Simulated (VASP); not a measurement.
Calculation: PBE GGA, VASP's PBE PAW potentials (set 64) (plane waves; VASP).

VASP input:

KPOINTS:
```
Automatic mesh
0
Gamma
14 14 2
0 0 0
```

**INCAR**
```
# general
SYSTEM =Rh, (111) planes slid
PREC   =Normal
ENCUT  =400
LREAL  =Auto   # projection in real space or not
LASPH  =T   # aspherical one-centre terms
SYMPREC=1E-4

# electronic loop
EDIFF  =1E-5   # SCF stop (eV)
NELM   =100   # most electronic steps
NELMIN =4
ALGO   =Normal   # blocked Davidson
LMAXMIX=4

# smearing
ISMEAR =1   # Methfessel-Paxton
SIGMA  =0.1   # width (eV)

# functional
GGA    =PE   # PBE

# ions
IBRION =2   # conjugate gradients
NSW    =0   # most ionic steps
ISIF   =2   # forces and stress, cell fixed
EDIFFG =-0.03   # ionic stop

# output
LWAVE  =T
LCHARG =F
```

File POSCAR:
```
Rh, (111) planes slid
19.7453790
  0.1360827766   0.0000000000   0.0000000000
 -0.0680413883   0.1178511185   0.0000000000
  0.0170103597   0.0098209308   1.0000000000
Rh
9
Cart
 -0.0000000680   0.0000000393   0.0001000000
  0.0680413047   0.0392837361   0.1112110000
  0.0000000368   0.0785674329   0.2223220000
  0.1360827979   0.0000000112   0.3334330000
  0.0680413939   0.0392837080   0.4445440000
  0.0000000070   0.0785674147   0.5556560000
  0.1360827681  -0.0000000070   0.6667670000
  0.0680413641   0.0392836898   0.7778780000
  0.0000000963   0.0785673866   0.8889890000
```

POTCAR, in this order: Rh_pv (PBE.64 set). Program: vasp_std.

The run wrote:

File OSZICAR:
```
       N       E                     dE             d eps       ncg     rms          rms(c)
DAV:   1     0.168705584215E+04    0.16871E+04   -0.70561E+04 19324   0.162E+03
DAV:   2     0.610710016135E+01   -0.16809E+04   -0.16319E+04 19253   0.559E+02
DAV:   3    -0.677854219846E+02   -0.73893E+02   -0.68422E+02 20057   0.120E+02
DAV:   4    -0.695573261531E+02   -0.17719E+01   -0.17485E+01 19293   0.164E+01
DAV:   5    -0.695994886761E+02   -0.42163E-01   -0.42144E-01 19942   0.207E+00    0.307E+01
DAV:   6    -0.654129532649E+02    0.41865E+01   -0.14490E+01 18799   0.195E+01    0.113E+01
DAV:   7    -0.898652149671E+02   -0.24452E+02   -0.53946E+01 23993   0.613E+01    0.409E+01
DAV:   8    -0.674636452495E+02    0.22402E+02   -0.24688E+01 23199   0.247E+01    0.167E+01
DAV:   9    -0.655022310311E+02    0.19614E+01   -0.48401E+00 19315   0.125E+01    0.685E+00
DAV:  10    -0.657371698497E+02   -0.23494E+00   -0.38753E+00 19940   0.134E+01    0.812E+00
DAV:  11    -0.654417346457E+02    0.29544E+00   -0.14251E+00 19420   0.780E+00    0.572E+00
DAV:  12    -0.651698703341E+02    0.27186E+00   -0.56861E-01 20001   0.425E+00    0.143E+00
DAV:  13    -0.651597219288E+02    0.10148E-01   -0.59280E-02 19744   0.178E+00    0.903E-01
DAV:  14    -0.651568949086E+02    0.28270E-02   -0.11584E-02 19352   0.923E-01    0.653E-01
DAV:  15    -0.651550613067E+02    0.18336E-02   -0.90696E-03 19905   0.640E-01    0.337E-01
DAV:  16    -0.651549123074E+02    0.14900E-03   -0.12101E-03 19986   0.223E-01    0.178E-01
DAV:  17    -0.651548651252E+02    0.47182E-04   -0.87315E-05 19044   0.638E-02    0.129E-01
DAV:  18    -0.651547628500E+02    0.10228E-03   -0.12756E-04 11357   0.703E-02    0.636E-02
DAV:  19    -0.651547469495E+02    0.15900E-04   -0.18519E-05  9897   0.263E-02    0.404E-02
DAV:  20    -0.651547377433E+02    0.92063E-05   -0.13065E-05 10323   0.220E-02
   1 F= -.65154738E+02 E0= -.65152532E+02  d E =-.661668E-02
```

**OUTCAR**
```
------------------------ aborting loop because EDIFF is reached ----------------------------------------
  FORCE on cell =-STRESS in cart. coord.  units (eV):
  Direction    XX          YY          ZZ          XY          YZ          ZX
  --------------------------------------------------------------------------------------
  Total        3.9448513      4.2631371      4.5037723     -0.2756450     -0.6435559     -1.1146704
  in kB       51.1926866     55.3231108     58.4458554     -3.5770703     -8.3514817    -14.4651769
  external PRESSURE =      54.9872176 kB  Pullay stress =       0.0000000 kB
  volume of cell :      123.46
      direct lattice vectors                 reciprocal lattice vectors
     2.687006000  0.000000000  0.000000000     0.372161432  0.214867545 -0.008440799
    -1.343503000  2.327015000  0.000000000     0.000000000  0.429735090 -0.004220399
     0.335876000  0.193918000 19.745379000     0.000000000  0.000000000  0.050644761
 POSITION                                       TOTAL-FORCE (eV/Angst)
 -----------------------------------------------------------------------------------
      1.34350      2.32702      0.00197        -0.291458     -0.168274      0.366100
      1.34350      0.77567      2.19590        -0.037245     -0.021504      0.002846
      0.00000      1.55134      4.38983        -0.028188     -0.016274     -0.004802
      1.34350      2.32702      6.58376        -0.008043     -0.004643     -0.007155
      1.34350      0.77567      8.77769         0.000000      0.000000     -0.000000
      0.00000      1.55134     10.97164         0.008043      0.004643      0.007155
      1.34350      2.32701     13.16557         0.028188      0.016274      0.004802
      1.34350      0.77567     15.35950         0.037245      0.021504     -0.002846
      0.00000      1.55134     17.55342         0.291458      0.168274     -0.366100
 -----------------------------------------------------------------------------------
    total drift:                                0.003972      0.000795      0.006517
  FREE ENERGIE OF THE ION-ELECTRON SYSTEM (eV)
  ---------------------------------------------------
  free  energy   TOTEN  =       -65.1547377433 eV

  energy  without entropy=      -65.1481210641  energy(sigma->0) =      -65.15253218
```
(Selected blocks of OUTCAR.)

The cell is a supercell, built from Rh (fcc).
